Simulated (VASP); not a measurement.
# NiTeS in VASP: notebook, part 2 of 2

VASP 6.6.1. The steps go on from the part before.

## Step 4: Single point, PBE+D3(BJ)

This run uses another cell than the first one, of 110.04 Å³/atom, 0.993 times its volume.

The input, INCAR:

```
  PREC = Accurate
  ENCUT = 520
  EDIFF = 1E-6
  ISMEAR = 0
  SIGMA = 0.1
  LREAL = False
  LASPH = True
  NELM = 80
  ALGO = Fast
  ISIF = 2
  LWAVE = False
  LCHARG = True
  LDIPOL = True
  IDIPOL = 3
  DIPOL = 0.5 0.5 0.500
  GGA = PE
  IVDW = 12
  LELF = True
  LVHAR = True
  LVACPOTAV = True
  NBANDS = 18
```

The input, KPOINTS:

```
regular mesh
0
Gamma
  15 15 1
```

The input, POSCAR:

```
NiTeS
1.0
    3.4513415030      0.0000000000      0.0000000000
   -1.7256707515      2.9889494187      0.0000000000
    0.0000000000      0.0000000000     32.0000000000
Ni S Te
1 1 1
Direct
    0.0000000000      0.0000000000      0.5054820888
    0.3333333333      0.6666666667      0.5393615599
    0.6666666667      0.3333333333      0.4551563513
```

Potentials or basis: VASP PAW PBE potentials, release 64 (Ni, S, Te).

Run with:

```sh
$ cat potpaw_PBE.64/Ni/POTCAR potpaw_PBE.64/S/POTCAR potpaw_PBE.64/Te/POTCAR > POTCAR
$ mpirun -np 1 vasp_std > vasp.out
```

OUTCAR:

```text
PREC = Accurate
   ENCUT = 520
   EDIFF = 1E-6
   ISMEAR = 0
   LREAL = False
   LASPH = True
   NELM = 80
   ISIF = 2
   GGA = PE
   IVDW = 12
 IVDW          = 12

 ion  position               nearest neighbor table
   1  0.000  0.000  0.505-   2 2.27   2 2.27   2 2.27   3 2.56   3 2.56   3 2.56
   2  0.333  0.667  0.539-   1 2.27   1 2.27   1 2.27
   3  0.667  0.333  0.455-   1 2.56   1 2.56   1 2.56

  LATTYP: Found a hexagonal cell.
 ALAT       =     3.4513415030
 C/A-ratio  =     9.2717570754

  Lattice vectors:

 A1 = (   3.4513415030,   0.0000000000,   0.0000000000)
 A2 = (  -1.7256707515,   2.9889494187,   0.0000000000)
 A3 = (   0.0000000000,   0.0000000000,  32.0000000000)

Analysis of symmetry for initial positions (statically):
=====================================================================
 Subroutine PRICEL returns:
 Original cell was already a primitive cell.

 Routine SETGRP: Setting up the symmetry group for a
 hexagonal supercell.

 Subroutine GETGRP returns: Found  6 space group operations
 (whereof  6 operations were pure point group operations)
 out of a pool of 24 trial point group operations.

The static configuration has the point symmetry C_3v.

Analysis of symmetry for dynamics (positions and initial velocities):
=====================================================================
 Subroutine PRICEL returns:
 Original cell was already a primitive cell.

 Routine SETGRP: Setting up the symmetry group for a
 hexagonal supercell.

 Subroutine GETGRP returns: Found  6 space group operations
 (whereof  6 operations were pure point group operations)
 out of a pool of 24 trial point group operations.

The dynamic configuration has the point symmetry C_3v.

 Subroutine INISYM returns: Found  6 space group operations
 (whereof  6 operations are pure point group operations),
 and found     1 'primitive' translations

----------------------------------------------------------------------------------------

                                     Primitive cell

  volume of cell :     330.1083

  direct lattice vectors                    reciprocal lattice vectors
     3.451341503  0.000000000  0.000000000     0.289742409  0.167282858  0.000000000
    -1.725670752  2.988949419  0.000000000     0.000000000  0.334565715  0.000000000
     0.000000000  0.000000000 32.000000000     0.000000000  0.000000000  0.031250000

  length of vectors
     3.451341503  3.451341503 32.000000000     0.334565715  0.334565715  0.031250000

  position of ions in fractional coordinates (direct lattice)
     0.000000000  0.000000000  0.505482089
     0.333333333  0.666666667  0.539361560
     0.666666667  0.333333333  0.455156351

  ion indices of the primitive-cell ions
   primitive index   ion index
                 1           1
                 2           2
                 3           3

----------------------------------------------------------------------------------------

 KPOINTS: regular mesh

Automatic generation of k-mesh.
 Grid dimensions read from file:
[... 22 lines left out ...]
  0.000000  0.000000  0.000000      1.000000
  0.066667  0.000000  0.000000      6.000000
  0.133333  0.000000  0.000000      6.000000
  0.200000  0.000000  0.000000      6.000000
  0.266667  0.000000  0.000000      6.000000
  0.333333 -0.000000  0.000000      6.000000
[... 16 lines left out ...]
  0.333333  0.200000  0.000000     12.000000
  0.400000  0.200000  0.000000      6.000000
 [... further k-points ...]
   k-points           NKPTS =     27   k-points in BZ     NKDIM =     27   number of bands    NBANDS=     18
   number of dos      NEDOS =    301   number of ions     NIONS =      3
   total plane-waves  NPLWV = 188160
   dimension x,y,z NGX =    28 NGY =   28 NGZ =  240
   dimension x,y,z NGXF=    56 NGYF=   56 NGZF=  480
   ions per type =               1   1   1
   NGX,Y,Z   is equivalent  to a cutoff of  13.49, 13.49, 12.47 a.u.
   NGXF,Y,Z  is equivalent  to a cutoff of  26.97, 26.97, 24.94 a.u.
 SYSTEM =  unknown system
   PREC   = accura    normal or accurate (medium, high low for compatibility)
   ISTART =      0    job   : 0-new  1-cont  2-samecut
   ICHARG =      2    charge: 1-file 2-atom 10-const
   ISPIN  =      1    spin polarized calculation?
   LNONCOLLINEAR =      F non collinear calculations
   LSORBIT =      F    spin-orbit coupling
   LASPH  =      T    aspherical Exc in radial PAW
   ENCUT  =  520.0 eV  38.22 Ry    6.18 a.u.   6.42  6.42 59.50*2*pi/ulx,y,z
   NELM   =     80;   NELMIN=  2; NELMDL= -5     # of ELM steps
   EDIFF  = 0.1E-05   stopping-criterion for ELM
   LREAL  =      F    real-space projection
   EDIFFG = 0.1E-04   stopping-criterion for IOM
   NSW    =      0    number of steps for IOM
   IBRION =     -1    ionic relax: 0-MD 1-quasi-New 2-CG
   NFREE  =      0    steps in history (QN), initial steepest desc. (CG)
   ISIF   =      2    stress and relaxation
   ISYM   =      2    0-nonsym 1-usesym 2-fastsym
   POTIM  = 0.5000    time-step for ionic-motion
   TEBEG  =    0.0;   TEEND  =   0.0 temperature during run
   PSTRESS=    0.0 pullay stress
   NELECT =      22.0000    total number of electrons
   NUPDOWN=      -1.0000    fix difference up-down
   EMIN   =  10.00;   EMAX   =-10.00  energy-range for DOS
   EFERMI =   0.00;   METHOD = LEGACY
   ISMEAR =     0;   SIGMA  =   0.10  broadening in eV -4-tet -1-fermi 0-gaus
   EFERMI_NEDOS =   21; number of points for ismear=-14 and -15
   IALGO  =     68    algorithm
   IMIX   =      4    mixing-type and parameters
     AMIX     =   0.40;   BMIX     =  1.00
     AMIX_MAG =   1.60;   BMIX_MAG =  1.00
  volume/ion in A,a.u.               =     110.04       742.56
  Fermi-wavevector in a.u.,A,eV,Ry     =   0.663738  1.254284  5.994027  0.440549
  Thomas-Fermi vector in A             =   1.737210
   LORBIT       =      0    0 simple, 1 ext, 2 COOP (PROOUT), +10 PAW based schemes
   GGA     = PE    functional components
   LHFCALC =     F    Hartree Fock is set to
   AEXX    =    0.0000 exact exchange contribution
   IVDW    =    12    specifies the selected vdW correction
   LEPSILON=     F    determine dielectric tensor
   LRPA    =     F    only Hartree local field effects (RPA)
 non-spin polarized calculation
 RMM-DIIS sequential band-by-band and
 Gauss-broadening in eV      SIGMA  =   0.10
  energy-cutoff  :      520.00
  volume of cell :      330.11
 maximum number of plane-waves:      8961
 NGX is ok and might be reduce to    28
   NGX = 13   NGY = 13   NGZ =119

 number of electron      22.0000012 magnetization

 dipolmoment           0.000000      0.000000      0.085246 electrons x Angstroem

 Free energy of the ion-electron system (eV)
  ---------------------------------------------------
  ext. energy  EPLUGINS =         0.00000000
  ---------------------------------------------------
  free energy    TOTEN  =       -13.10505142 eV

  energy without entropy =      -13.09265774  energy(sigma->0) =      -13.09885458

 E-fermi :  -2.9024     XC(G=0):  -2.2544

 val. band max:       -2.9709545876   @ k =   0.2000   0.0000   0.0000
 cond. band min:      -2.9015659410   @ k =   0.3333   0.2000   0.0000
 fundamental gap:      0.0693886466
 Fermi energy:        -2.9024196343

 k-point     1 :       0.0000    0.0000    0.0000
  band No.  band energies     occupation
      1     -17.0911      2.00000
      2     -15.2836      2.00000
      3      -8.0910      2.00000
      4      -6.7999      2.00000
      5      -6.7999      2.00000
      6      -5.2595      2.00000
[... 481 lines left out ...]
      5      -7.0456      2.00000
      6      -6.5780      2.00000
[... 10 lines left out ...]
     17       4.8744      0.00000
     18       5.7349      0.00000

 [... further k-points ...]

------------------------ aborting loop because EDIFF is reached ----------------------------------------

 Edisp (eV)   -0.86788

 E8    (eV) :    -0.3906

  FORCE on cell =-STRESS in cart. coord.  units (eV):
  Direction    XX          YY          ZZ          XY          YZ          ZX
  --------------------------------------------------------------------------------------
  -------------------------------------------------------------------------------------
  Total      -0.01289    -0.01289    -0.05862    -0.00000     0.00000     0.00000
  in kB      -0.06257    -0.06257    -0.28450    -0.00000     0.00000     0.00000
  external pressure =       -0.14 kB  Pullay stress =        0.00 kB

 VOLUME and BASIS-vectors are now :
 -----------------------------------------------------------------------------
  energy-cutoff  :      520.00
  volume of cell :      330.11
      direct lattice vectors                 reciprocal lattice vectors
     3.451341503  0.000000000  0.000000000     0.289742409  0.167282858  0.000000000
    -1.725670752  2.988949419  0.000000000     0.000000000  0.334565715  0.000000000
     0.000000000  0.000000000 32.000000000     0.000000000  0.000000000  0.031250000

 POSITION                                       TOTAL-FORCE (eV/Angst)
 -----------------------------------------------------------------------------------
      0.00000      0.00000     16.17543         0.000000     -0.000000     -0.101753
     -0.00000      1.99263     17.25957        -0.000000      0.000000      0.040918
      1.72567      0.99632     14.56500        -0.000000     -0.000000      0.060835
 -----------------------------------------------------------------------------------
    total drift:                                0.000000     -0.000000     -0.001847

  FREE ENERGIE OF THE ION-ELECTRON SYSTEM (eV)
  ---------------------------------------------------
  free  energy   TOTEN  =       -13.9729362164 eV

  energy  without entropy=      -13.9605425293  energy(sigma->0) =      -13.96673937

 vacuum level on the upper side and lower side of the slab         2.923         1.428
```

stdout:

```text
POSCAR found type information on POSCAR NiS Te
 POSCAR found :  3 types and       3 ions
 scaLAPACK will be used
 LDA part: xc-table for (Slater+PW92), standard interpolation
 POSCAR, INCAR and KPOINTS ok, starting setup
 FFT: planning ... GRIDC
 FFT: planning ... GRID_SOFT
 FFT: planning ... GRID
 WAVECAR not read
 entering main loop
 -----------------------------------------------------------------------------
|                                                                             |
|           W    W    AA    RRRRR   N    N  II  N    N   GGGG   !!!           |
|           W    W   A  A   R    R  NN   N  II  NN   N  G    G  !!!           |
|           W    W  A    A  R    R  N N  N  II  N N  N  G       !!!           |
|           W WW W  AAAAAA  RRRRR   N  N N  II  N  N N  G  GGG   !            |
|           WW  WW  A    A  R   R   N   NN  II  N   NN  G    G                |
|           W    W  A    A  R    R  N    N  II  N    N   GGGG   !!!           |
|                                                                             |
|     Did not find any points to average over, which means that no vacuum     |
|     field-free region was found. Please increase the size of  your cell     |
|     in the dimension of the dipole correction to obtain accurate            |
|     workfunction values.                                                    |
|                                                                             |
 -----------------------------------------------------------------------------
```

It took 3.2 min on 1 thread of Intel Xeon 6975P-C (Granite Rapids), shared host; peak memory 0.57 GiB.

Results:

```yaml
Free_energy: -13.9729 eV
Largest_force: 0.102 eV/Å
Band_gap_on_the_k_mesh: none (metal or under the smearing width)
Dispersion_energy_per_atom: -0.289 eV
Work_function_of_the_upper_face: 5.83 eV
Work_function_of_the_lower_face: 4.33 eV
```

Forces on the atoms (eV/Å):
```
Ni   0.000  0.000 -0.102
S    0.000  0.000  0.041
Te   0.000  0.000  0.061
```

Levels at points of the mesh, in eV from the Fermi level:
```
           k point  band 8  band 9  band 10  band 11  band 12  band 13  band 14  band 15
(0.00, 0.00, 0.00)   -2.35   -0.56     0.59     0.59     2.40     2.40     3.69     4.52
```

Caveat: the run has no spin polarisation.

## Step 5: Summary

```tsv
cell	k mesh	gap on the mesh (eV)	largest force (eV/Å)	work function (eV)
the clean substrate in the cell of the map	9 × 9 × 1	none	0.10	-
P3m1, 110.86 Å³/atom	15 × 15 × 1	none	0.02	5.84
P3m1, 110.04 Å³/atom	15 × 15 × 1	none	0.10	5.83
```

Alike in all rows: task single point; level PBE+D3(BJ); potentials or basis VASP PAW PBE potentials, release 64 (Ni, S, Te); no spin polarisation; cutoff (eV) 520; smearing gaussian 0.1 eV.

Caveats: the run has no spin polarisation.

Total energies depend on the potentials used, so only differences within one code and one set of settings carry meaning.
